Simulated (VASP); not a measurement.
A VASP 6.6.1 relaxation on Cu2Te

INCAR

```
LWAVE = .FALSE.
SIGMA = 0.02
EDIFFG = 1E-5
ENCUT = 600
NBANDS = 21
ISMEAR = -1
NSW = 40
EDIFF = 1E-8
NELM = 82
ISIF = 3
GGA = PE
LREAL = .FALSE.
PREC = Accurate
IBRION = 2
LASPH = .TRUE.
LCHARG = .FALSE.
```

KPOINTS

```
KPOINTS created by Atomic Simulation Environment
0
Gamma
6 6 6
0 0 0
```

POSCAR

```
Te Cu
 1.0000000000000000
     0.0000000000000000    3.2207831176999999    3.2207831176999999
     3.2207831176999999    0.0000000000000000    3.2207831176999999
     3.2207831176999999    3.2207831176999999    0.0000000000000000
 Te  Cu
   1   2
Cartesian
  0.0000000000000000  0.0000000000000000  0.0000000000000000
  1.6103915588500000  1.6103915588500000  1.6103915588500000
  4.8311746765499999  4.8311746765499999  4.8311746765499999
```

The recommended PBE PAW datasets give the neutral cell 28 valence electrons.

Command

```
mpirun -np 1 vasp_std
```

OSZICAR

```
N       E                     dE             d eps       ncg     rms          rms(c)
DAV:   1     0.189751627980E+03    0.18975E+03   -0.13325E+04   672   0.185E+03
DAV:   2     0.104537252824E+01   -0.18871E+03   -0.18072E+03   677   0.319E+02
DAV:   3    -0.105171740188E+02   -0.11563E+02   -0.11020E+02   831   0.103E+02
DAV:   4    -0.108787653281E+02   -0.36159E+00   -0.36057E+00   874   0.158E+01
DAV:   5    -0.108929475683E+02   -0.14182E-01   -0.14181E-01   909   0.287E+00    0.104E+01
DAV:   6    -0.109360883351E+02   -0.43141E-01   -0.14601E+01   782   0.817E+01    0.655E+00
DAV:   7    -0.100902224186E+02    0.84587E+00   -0.34891E+00   780   0.483E+01    0.201E+00
DAV:   8    -0.100981261169E+02   -0.79037E-02   -0.20664E-01  1050   0.703E+00    0.951E-01
DAV:   9    -0.100907092509E+02    0.74169E-02   -0.31048E-02   939   0.396E+00    0.269E-01
DAV:  10    -0.100911527035E+02   -0.44345E-03   -0.18413E-03  1044   0.855E-01    0.191E-01
...
DAV:   3    -0.102676103090E+02    0.76484E-02   -0.36789E-02   747   0.490E+00    0.180E-01
DAV:   4    -0.102671556375E+02    0.45467E-03   -0.77274E-04   978   0.327E-01    0.673E-02
DAV:   5    -0.102670934974E+02    0.62140E-04   -0.51357E-05  1065   0.159E-01    0.226E-02
DAV:   6    -0.102670852169E+02    0.82805E-05   -0.12331E-05  1006   0.345E-02    0.267E-03
DAV:   7    -0.102670856246E+02   -0.40772E-06   -0.54162E-07   964   0.643E-03    0.376E-03
DAV:   8    -0.102670858872E+02   -0.26262E-06   -0.30805E-08   758   0.283E-03    0.589E-04
DAV:   9    -0.102670860002E+02   -0.11296E-06   -0.39185E-09   436   0.167E-03    0.883E-04
DAV:  10    -0.102670860333E+02   -0.33153E-07   -0.70781E-09   395   0.537E-04    0.856E-05
DAV:  11    -0.102670860322E+02    0.11537E-08   -0.10801E-09   351   0.540E-04
   3 F= -.10267086E+02 E0= -.10266776E+02  d E =-.176080E+00
```

From OUTCAR

```
k-points           NKPTS =     16   k-points in BZ     NKDIM =     16   number of bands    NBANDS=     21

   NELECT =      28.0000    total number of electrons

   dimension x,y,z NGX =    36 NGY =   36 NGZ =   36
   dimension x,y,z NGXF=    72 NGYF=   72 NGZF=   72

  energy-cutoff  :      600.00
  volume of cell :       58.98
      direct lattice vectors                 reciprocal lattice vectors
    -0.000000000  3.089546779  3.089546779    -0.161836035  0.161836035  0.161836035
     3.089546779 -0.000000000  3.089546779     0.161836035 -0.161836035  0.161836035
     3.089546779  3.089546779  0.000000000     0.161836035  0.161836035 -0.161836035

 k-points in reciprocal lattice and weights: KPOINTS created by Atomic Simulation Env
   0.00000000  0.00000000  0.00000000       0.005
   0.16666667  0.00000000  0.00000000       0.037
   0.33333333  0.00000000  0.00000000       0.037
   0.50000000  0.00000000  0.00000000       0.019
   0.16666667  0.16666667  0.00000000       0.028
   0.33333333  0.16666667  0.00000000       0.111
   0.50000000  0.16666667  0.00000000       0.111
  -0.33333333  0.16666667  0.00000000       0.111
   ...

 E-fermi :   7.0862

 k-point     1 :       0.0000    0.0000    0.0000
  band No.  band energies     occupation
      1      -6.3795      2.00000
      2       2.2694      2.00000
      3       2.2694      2.00000
      4       2.2694      2.00000
      5       3.4875      2.00000
      6       3.4875      2.00000
      7       4.3662      2.00000
      8       4.3662      2.00000
      9       4.3662      2.00000
     10       4.6720      2.00000
     11       4.6720      2.00000
     12       6.8989      1.99983
     13       7.1514      0.07407
     14       7.1514      0.07407
     15       7.1514      0.07407
     16       9.4047      0.00000
     17       9.4047      0.00000
     18       9.4048      0.00000
     19      11.3082      0.00000
     20      14.7663      0.00000
     21      14.7663      0.00000

 k-point     2 :       0.1667    0.0000    0.0000
  band No.  band energies     occupation
      1      -6.1906      2.00000
      2       1.8126      2.00000
      3       2.3081      2.00000
      4       2.3081      2.00000
      5       3.5465      2.00000
      6       3.5465      2.00000
      7       4.2776      2.00000
      8       4.3121      2.00000
      9       4.3121      2.00000
     10       4.5594      2.00000
     11       4.5594      2.00000
     12       5.5219      2.00000
     13       6.8054      2.00000
     14       6.8054      2.00000
     15       7.5777      0.00000
     16       9.8700      0.00000
     17       9.9964      0.00000
     18       9.9964      0.00000
     19      12.7625      0.00000
     20      13.7320      0.00000
     21      13.7320      0.00000

 ...

  Total        0.0044454      0.0044454      0.0044454      0.0000000     -0.0000000      0.0000000
  in kB        0.1207543      0.1207543      0.1207543      0.0000000     -0.0000000      0.0000000
  external PRESSURE =       0.1207543 kB  Pullay stress =       0.0000000 kB

 POSITION                                       TOTAL-FORCE (eV/Angst)
 -----------------------------------------------------------------------------------
     -0.00000      0.00000      0.00000         0.000000     -0.000000      0.000000
      1.54477      1.54477      1.54477         0.000000      0.000000     -0.000000
      4.63432      4.63432      4.63432        -0.000000     -0.000000     -0.000000
 -----------------------------------------------------------------------------------
    total drift:                                0.000000      0.000000      0.000000

  FREE ENERGIE OF THE ION-ELECTRON SYSTEM (eV)
  ---------------------------------------------------
  free  energy   TOTEN  =       -10.2670860322 eV

  energy  without entropy=      -10.2664651170  energy(sigma->0) =      -10.26677557
```

| ionic step | ΔE (meV/atom) | volume (Å³) | largest force (eV/Å) | pressure (GPa) | electronic steps |
| --- | --- | --- | --- | --- | --- |
| 1 | 0.0 | 66.82 | 0.000 | -6.35 | 18 |
| 2 | -58.6 | 58.65 | 0.000 | 0.41 | 25 |
| 3 | -58.7 | 58.98 | 0.000 | 0.01 | 11 |

It converged. Results: relaxed cell vector lengths 4.369, 4.369, 4.369 Å; relaxed cell volume 58.98 Å³.

 The volume moved far on the plane waves of the start cell, so a restart from CONTCAR is due.

On sound settings the PBE relaxation ends at 58.98 Å³.

The run took about 2.2 min on one core of a shared host (Intel Xeon Platinum 8488C) and held 0.22 GiB at most.
